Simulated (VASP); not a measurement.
# B3C (Pm-3n) in VASP: notebook

Runs on B3C. Level: PBE. Tasks: relaxation of cell and atoms.

Everything below comes from runs of VASP 6.6.1. Logs are shortened: lines on timing, memory, paths and dates and some standing lists are left out, and cuts for length are marked.

## Step 1: The structure

It takes space group Pm-3n (No. 223, cubic). Conventional cell: a = 4.273 Å, b = 4.273 Å, c = 4.273 Å, α = 90.00°, β = 90.00°, γ = 90.00°. B (site symmetry -4m2) is surrounded by 2 B at 2.14 Å and 4 C at 2.39 Å. C (site symmetry m-3) is surrounded by 12 B at 2.39 Å.

The cell was built by a generator and needn't be a form met in nature.

## Step 2: Relaxation of cell and atoms, PBE

INCAR reads:

```
SYSTEM = B3C
  PREC = Normal
  ENCUT = 520
  EDIFF = 1E-4
  ISMEAR = 0
  SIGMA = 0.15
  LREAL = .False.
  LASPH = .True.
  NELM = 60
  ALGO = Fast
  ISIF = 3
  LWAVE = .False.
  LCHARG = .False.
  GGA = PE
  IBRION = 2
  NSW = 24
  EDIFFG = -0.08
```

KPOINTS reads:

```
regular mesh
0
Gamma
  4 4 4
  0 0 0
```

POSCAR reads:

```
B3C
1.0
    4.2728101600      0.0000000000      0.0000000000
    0.0000000000      4.2728101600      0.0000000000
    0.0000000000      0.0000000000      4.2728101600
B C
6 2
Direct
    0.2500000000      0.0000000000      0.5000000000
    0.7500000000      0.0000000000      0.5000000000
    0.0000000000      0.5000000000      0.2500000000
    0.0000000000      0.5000000000      0.7500000000
    0.5000000000      0.7500000000      0.0000000000
    0.5000000000      0.2500000000      0.0000000000
    0.0000000000      0.0000000000      0.0000000000
    0.5000000000      0.5000000000      0.5000000000
```

Potentials or basis: VASP PAW PBE potentials, release 64 (B, C).

The run is started by

```sh
cat potpaw_PBE.64/B/POTCAR potpaw_PBE.64/C/POTCAR > POTCAR
mpirun -np 1 vasp_std > vasp.out
```

OUTCAR:

```text
SYSTEM = B3C
   PREC = Normal
   ENCUT = 520
   EDIFF = 1E-4
   ISMEAR = 0
   LREAL = .False.
   LASPH = .True.
   NELM = 60
   ISIF = 3
   GGA = PE
   IBRION = 2
   NSW = 24
   EDIFFG = -0.08

 ion  position               nearest neighbor table
   1  0.250  0.000  0.500-   2 2.14   2 2.14
   2  0.750  0.000  0.500-   1 2.14   1 2.14
   3  0.000  0.500  0.250-   4 2.14   4 2.14
   4  0.000  0.500  0.750-   3 2.14   3 2.14
   5  0.500  0.750  0.000-   6 2.14   6 2.14
   6  0.500  0.250  0.000-   5 2.14   5 2.14
   7  0.000  0.000  0.000-
   8  0.500  0.500  0.500-

  LATTYP: Found a simple cubic cell.
 ALAT       =     4.2728101600

  Lattice vectors:

 A1 = (   4.2728101600,   0.0000000000,   0.0000000000)
 A2 = (   0.0000000000,   4.2728101600,   0.0000000000)
 A3 = (   0.0000000000,   0.0000000000,   4.2728101600)

Analysis of symmetry for initial positions (statically):
=====================================================================
 Subroutine PRICEL returns:
 Original cell was already a primitive cell.

 Routine SETGRP: Setting up the symmetry group for a
 simple cubic supercell.

 Subroutine GETGRP returns: Found 48 space group operations
 (whereof 24 operations were pure point group operations)
 out of a pool of 48 trial point group operations.

The static configuration has the point symmetry T_h .
 The point group associated with its full space group is O_h .

Analysis of symmetry for dynamics (positions and initial velocities):
=====================================================================
 Subroutine PRICEL returns:
 Original cell was already a primitive cell.

 Routine SETGRP: Setting up the symmetry group for a
 simple cubic supercell.

 Subroutine GETGRP returns: Found 48 space group operations
 (whereof 24 operations were pure point group operations)
 out of a pool of 48 trial point group operations.

The dynamic configuration has the point symmetry T_h .
 The point group associated with its full space group is O_h .

 Subroutine INISYM returns: Found 48 space group operations
 (whereof 24 operations are pure point group operations),
 and found     1 'primitive' translations

----------------------------------------------------------------------------------------

                                     Primitive cell

  volume of cell :      78.0083

  direct lattice vectors                    reciprocal lattice vectors
     4.272810160  0.000000000  0.000000000     0.234038013  0.000000000  0.000000000
     0.000000000  4.272810160  0.000000000     0.000000000  0.234038013  0.000000000
     0.000000000  0.000000000  4.272810160     0.000000000  0.000000000  0.234038013

  length of vectors
     4.272810160  4.272810160  4.272810160     0.234038013  0.234038013  0.234038013

  position of ions in fractional coordinates (direct lattice)
     0.250000000  0.000000000  0.500000000
     0.750000000  0.000000000  0.500000000
     0.000000000  0.500000000  0.250000000
     0.000000000  0.500000000  0.750000000
     0.500000000  0.750000000  0.000000000
     0.500000000  0.250000000  0.000000000
     0.000000000  0.000000000  0.000000000
     0.500000000  0.500000000  0.500000000

  ion indices of the primitive-cell ions
   primitive index   ion index
                 1           1
                 2           2
                 3           3
                 4           4
                 5           5
                 6           6
                 7           7
                 8           8

----------------------------------------------------------------------------------------

 KPOINTS: regular mesh

Automatic generation of k-mesh.
 Grid dimensions read from file:
 generate k-points for:    4    4    4

 Generating k-lattice:

  Cartesian coordinates                     Fractional coordinates (reciprocal lattice)
     0.058509503  0.000000000  0.000000000     0.250000000  0.000000000  0.000000000
     0.000000000  0.058509503  0.000000000     0.000000000  0.250000000  0.000000000
     0.000000000  0.000000000  0.058509503     0.000000000  0.000000000  0.250000000

  Length of vectors
     0.058509503  0.058509503  0.058509503

  Shift w.r.t. Gamma in fractional coordinates (k-lattice)
     0.000000000  0.000000000  0.000000000

 Subroutine IBZKPT returns following result:
 ===========================================

 Found     10 irreducible k-points:

 Following reciprocal coordinates:
            Coordinates               Weight
  0.000000  0.000000  0.000000      1.000000
  0.250000  0.000000  0.000000      6.000000
  0.500000  0.000000  0.000000      3.000000
  0.250000  0.250000  0.000000     12.000000
  0.500000  0.250000  0.000000     12.000000
  0.500000  0.500000  0.000000      3.000000
  0.250000  0.250000  0.250000      8.000000
  0.500000  0.250000  0.250000     12.000000
  0.500000  0.500000  0.250000      6.000000
  0.500000  0.500000  0.500000      1.000000
   k-points           NKPTS =     10   k-points in BZ     NKDIM =     10   number of bands    NBANDS=     18
   number of dos      NEDOS =    301   number of ions     NIONS =      8
   total plane-waves  NPLWV =  13824
   dimension x,y,z NGX =    24 NGY =   24 NGZ =   24
   dimension x,y,z NGXF=    48 NGYF=   48 NGZF=   48
   ions per type =               6   2
   NGX,Y,Z   is equivalent  to a cutoff of   9.34,  9.34,  9.34 a.u.
   NGXF,Y,Z  is equivalent  to a cutoff of  18.68, 18.68, 18.68 a.u.
 SYSTEM =  B3C
   PREC   = normal    normal or accurate (medium, high low for compatibility)
   ISTART =      0    job   : 0-new  1-cont  2-samecut
   ICHARG =      2    charge: 1-file 2-atom 10-const
   ISPIN  =      1    spin polarized calculation?
   LNONCOLLINEAR =      F non collinear calculations
   LSORBIT =      F    spin-orbit coupling
   LASPH  =      T    aspherical Exc in radial PAW
   ENCUT  =  520.0 eV  38.22 Ry    6.18 a.u.   7.94  7.94  7.94*2*pi/ulx,y,z
   NELM   =     60;   NELMIN=  2; NELMDL= -5     # of ELM steps
   EDIFF  = 0.1E-03   stopping-criterion for ELM
   LREAL  =      F    real-space projection
   EDIFFG = -.8E-01   stopping-criterion for IOM
   NSW    =     24    number of steps for IOM
   IBRION =      2    ionic relax: 0-MD 1-quasi-New 2-CG
   NFREE  =      1    steps in history (QN), initial steepest desc. (CG)
   ISIF   =      3    stress and relaxation
   ISYM   =      2    0-nonsym 1-usesym 2-fastsym
   POTIM  = 0.5000    time-step for ionic-motion
   TEBEG  =    0.0;   TEEND  =   0.0 temperature during run
   PSTRESS=    0.0 pullay stress
   NELECT =      26.0000    total number of electrons
   NUPDOWN=      -1.0000    fix difference up-down
   EMIN   =  10.00;   EMAX   =-10.00  energy-range for DOS
   EFERMI =   0.00;   METHOD = LEGACY
   ISMEAR =     0;   SIGMA  =   0.15  broadening in eV -4-tet -1-fermi 0-gaus
   EFERMI_NEDOS =   21; number of points for ismear=-14 and -15
   IALGO  =     68    algorithm
   IMIX   =      4    mixing-type and parameters
     AMIX     =   0.40;   BMIX     =  1.00
     AMIX_MAG =   1.60;   BMIX_MAG =  1.00
  volume/ion in A,a.u.               =       9.75        65.80
  Fermi-wavevector in a.u.,A,eV,Ry     =   1.135061  2.144953 17.529234  1.288362
  Thomas-Fermi vector in A             =   2.271765
   LORBIT       =      0    0 simple, 1 ext, 2 COOP (PROOUT), +10 PAW based schemes
   GGA     = PE    functional components
   LHFCALC =     F    Hartree Fock is set to
   AEXX    =    0.0000 exact exchange contribution
   IVDW    =     0    specifies the selected vdW correction
   LEPSILON=     F    determine dielectric tensor
   LRPA    =     F    only Hartree local field effects (RPA)
 conjugate gradient relaxation of ions
 non-spin polarized calculation
 RMM-DIIS sequential band-by-band and
 Gauss-broadening in eV      SIGMA  =   0.15
  energy-cutoff  :      520.00
  volume of cell :       78.01
 maximum number of plane-waves:      2176
   NGX = 15   NGY = 15   NGZ = 15

--------------------------------------- Ionic step        1  -------------------------------------------

 number of electron      26.0000005 magnetization

 Free energy of the ion-electron system (eV)
  ---------------------------------------------------
  ext. energy  EPLUGINS =         0.00000000
  ---------------------------------------------------
  free energy    TOTEN  =       -36.00515368 eV

  energy without entropy =      -35.97455437  energy(sigma->0) =      -35.98985402

------------------------ aborting loop because EDIFF is reached ----------------------------------------

  FORCE on cell =-STRESS in cart. coord.  units (eV):
  Direction    XX          YY          ZZ          XY          YZ          ZX
  --------------------------------------------------------------------------------------
  -------------------------------------------------------------------------------------
  Total      -17.2044322    -17.2044322    -17.2044322      0.0000000     -0.0000000      0.0000000
  in kB     -353.3540984   -353.3540984   -353.3540984      0.0000000     -0.0000000      0.0000000
  external PRESSURE =    -353.3540984 kB  Pullay stress =       0.0000000 kB
[... 69 lines left out ...]
  energy  without entropy=      -39.8307522431  energy(sigma->0) =      -39.84439183

--------------------------------------- Ionic step        3  -------------------------------------------

 number of electron      26.0000005 magnetization

 Free energy of the ion-electron system (eV)
  ---------------------------------------------------
  ext. energy  EPLUGINS =         0.00000000
  ---------------------------------------------------
  free energy    TOTEN  =       -40.04059713 eV

  energy without entropy =      -40.02012714  energy(sigma->0) =      -40.03036213

 E-fermi :   9.4451     XC(G=0): -12.7163

 val. band max:        9.3927620969   @ k =   0.2500   0.0000   0.0000
 cond. band min:       9.5046359162   @ k =   0.0000   0.0000   0.0000
 fundamental gap:      0.1118738192
 Fermi energy:         9.4450772593

 k-point     1 :       0.0000    0.0000    0.0000
  band No.  band energies     occupation
      1      -9.4555      2.00000
      2      -2.9098      2.00000
      3      -0.6995      2.00000
      4      -0.6995      2.00000
      5      -0.6995      2.00000
      6       0.3391      2.00000
[... 10 lines left out ...]
     17      11.2242      0.00000
     18      11.3811      0.00000
[... 222 lines left out ...]
  FREE ENERGIE OF THE ION-ELECTRON SYSTEM (eV)
  ---------------------------------------------------
  free  energy   TOTEN  =       -40.0405971286 eV

  energy  without entropy=      -40.0201271403  energy(sigma->0) =      -40.03036213

 reached required accuracy - stopping structural energy minimisation
```

Wall time 15 s (1 thread of Intel Xeon Platinum 8488C (Sapphire Rapids), shared host); peak memory 0.13 GiB.

Results:

| Property | Result |
| --- | --- |
| Free energy | -40.0406 eV |
| Relaxed volume | 6.56 Å³/atom |
| Relaxed cell | a = 3.743 Å, b = 3.743 Å, c = 3.743 Å, α = 90.00°, β = 90.00°, γ = 90.00° |
| Space group after relaxing (to 0.05 Å) | Pm-3n (No. 223) |
| Energy gained by relaxing | 504.4 meV/atom |
| Ionic steps | 3 |
| Pressure after relaxing | -1.9 GPa |
| Band gap on the k mesh | none (metal or under the smearing width) |

The path:
```csv
step,energy change (eV),largest force (eV/Å),pressure (GPa),volume (Å³)
1,0.0000,0.0000,-35.34,78.01
2,-3.8529,0.0000,-13.00,56.16
3,-4.0354,0.0000,-1.85,52.45
```

Final structure:
```
B C
1.0
     3.74316    0.00000    0.00000
     0.00000    3.74316    0.00000
     0.00000    0.00000    3.74316
B C
6 2
Direct
  0.25000 0.00000 0.50000
  0.75000 0.00000 0.50000
  0.00000 0.50000 0.25000
  0.00000 0.50000 0.75000
  0.50000 0.75000 0.00000
  0.50000 0.25000 0.00000
  0.00000 0.00000 0.00000
  0.50000 0.50000 0.50000
```

Caveat: the k mesh is coarse (spacing up to 0.37 Å⁻¹), so the values aren't converged; the volume moved by over 15 % at a fixed basis, so the end points are rough; the relaxation stopped at a loose force limit of 0.08 eV/Å, so its end isn't a converged minimum.

## Step 3: Relaxation of cell and atoms, PBE

This run uses another cell than the first one, of 8.46 Å³/atom, 0.867 times its volume.

INCAR is that of step 2.

KPOINTS reads:

```
regular mesh
0
Gamma
  5 5 5
  0 0 0
```

POSCAR reads:

```
B3C
1.0
    2.0100000000      1.1604740400      4.8333333300
   -2.0100000000      1.1604740400      4.8333333300
    0.0000000000     -2.3209480800      4.8333333300
B C
6 2
Direct
    0.2410000000      0.8060000000      0.8060000000
    0.8060000000      0.8060000000      0.2410000000
    0.8060000000      0.2410000000      0.8060000000
    0.1940000000      0.7590000000      0.1940000000
    0.1940000000      0.1940000000      0.7590000000
    0.7590000000      0.1940000000      0.1940000000
    0.4460000000      0.4460000000      0.4460000000
    0.5540000000      0.5540000000      0.5540000000
```

Potentials or basis: VASP PAW PBE potentials, release 64 (B, C).

The run is started by

```sh
cat potpaw_PBE.64/B/POTCAR potpaw_PBE.64/C/POTCAR > POTCAR
mpirun -np 1 vasp_std > vasp.out
```

Wall time 64 s (1 thread of Intel Xeon Platinum 8488C (Sapphire Rapids), shared host); peak memory 0.17 GiB.

It converged, with:

```
Free energy                            : -56.2911 eV
Relaxed volume                         : 8.43 Å³/atom
Relaxed cell                           : a = 5.238 Å, b = 5.238 Å, c = 5.238 Å, α = 45.82°, β = 45.82°, γ = 45.82°
Space group after relaxing (to 0.05 Å) : R-3m (No. 166)
Energy gained by relaxing              : 44.8 meV/atom
Ionic steps                            : 11
Pressure after relaxing                : -0.3 GPa
Largest force after relaxing           : 0.027 eV/Å
Band gap on the k mesh                 : none (metal or under the smearing width)
```

Forces on the atoms (eV/Å):
```
B    0.006  0.003  0.016
B    0.000 -0.007  0.016
B   -0.006  0.003  0.016
B    0.006 -0.003 -0.016
B    0.000  0.007 -0.016
B   -0.006 -0.003 -0.016
C    0.000  0.000  0.027
C    0.000  0.000 -0.027
```

Stress tensor (GPa, compression positive):
```
-0.06  0.00  0.00
 0.00 -0.06  0.00
 0.00  0.00 -0.89
```

The path:
| step | energy change (eV) | largest force (eV/Å) | pressure (GPa) | volume (Å³) |
| --- | --- | --- | --- | --- |
| 1 | 0.0000 | 2.0184 | -0.65 | 67.64 |
| 2 | 0.2198 | 3.0310 | 1.15 | 67.30 |
| 3 | -0.2568 | 0.8861 | -1.43 | 67.50 |
| 4 | -0.2985 | 1.5529 | -0.06 | 66.80 |
| 5 | -0.3138 | 0.6434 | -0.63 | 67.03 |
| 6 | -0.3458 | 0.0958 | 1.81 | 66.51 |
| 7 | -0.3468 | 0.0820 | 2.30 | 66.41 |
| 8 | -0.3572 | 0.1531 | 0.21 | 67.20 |
| 9 | -0.3572 | 0.1714 | 0.06 | 67.25 |
| 10 | -0.3569 | 0.2476 | -0.63 | 67.58 |
| 11 | -0.3588 | 0.0274 | -0.33 | 67.41 |

Final structure:
```
B C
1.0
     2.03930    1.17739    4.67915
    -2.03930    1.17739    4.67915
     0.00000   -2.35478    4.67915
B C
6 2
Direct
  0.23493 0.80192 0.80192
  0.80192 0.80192 0.23493
  0.80192 0.23493 0.80192
  0.19808 0.76507 0.19808
  0.19808 0.19808 0.76507
  0.76507 0.19808 0.19808
  0.44580 0.44580 0.44580
  0.55420 0.55420 0.55420
```

Levels at points of the mesh, in eV from the Fermi level:
```csv
k point,band 10,band 11,band 12,band 13,band 14,band 15,band 16,band 17
"(0.00, 0.00, 0.00)",-4.45,-4.45,-1.83,-1.13,-1.13,4.13,5.47,5.69
```

Caveat: the k mesh is coarse (spacing up to 0.37 Å⁻¹), so the values aren't converged; the relaxation stopped at a loose force limit of 0.08 eV/Å, so its end isn't a converged minimum.
